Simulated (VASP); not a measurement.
```
MgS
1.0
    0.00000     2.57346     2.67584
    2.52879     0.00000     2.67584
    2.52879     2.57346     0.00000
Mg S
1 1
Cartesian
  0.00000   0.00000   0.00000
  2.58970   2.57346   2.67584
```

The base run (VASP): PBE GGA, plane waves, VASP's PBE PAW potentials (set 64). Numerical set-up: 400 eV cut-off, 8×8×8 Γ-centred mesh, Gaussian smearing of 0.050 eV, potentials Mg S.

The k-point mesh is varied (its spacing, and in the last row also its centring); ΔE counts from the most expensive setting. The base run took about 9 core-seconds. The timings are rough (shared machines, no repeats); factors under 2 mean little.

Pressures at a finite cut-off, here 400 eV, hold a Pulay part, which wasn't tested here.

| setting | cost over the base run | electronic steps | ΔE (meV/atom) | pressure (GPa) |
|---|---|---|---|---|
| KGAMMA = .TRUE., KSPACING = 0.8, KPOINTS file removed | about 1/4 | 12 | 117.1 | 3.97 |
| KGAMMA = .TRUE., KSPACING = 0.6, KPOINTS file removed | about 1/3 | 12 | 24.3 | 2.74 |
| KGAMMA = .TRUE., KSPACING = 0.5, KPOINTS file removed | about 1/2 | 12 | 5.7 | 2.45 |
| KGAMMA = .TRUE., KSPACING = 0.4, KPOINTS file removed | within a factor of 2 | 12 | 1.5 | 2.38 |
| base run | reference | 12 | 0.1 | 2.36 |
| KGAMMA = .FALSE., KSPACING = 0.16, KPOINTS file removed | about 10 times | 12 | 0.0 | 2.35 |

Left out are runs that failed, have no time on record or changed the cell.

The compound is MgS in the rock salt structure. The structure was not relaxed at this level: the cell is distorted from the ideal one, and the S atom is shifted off its ideal site.
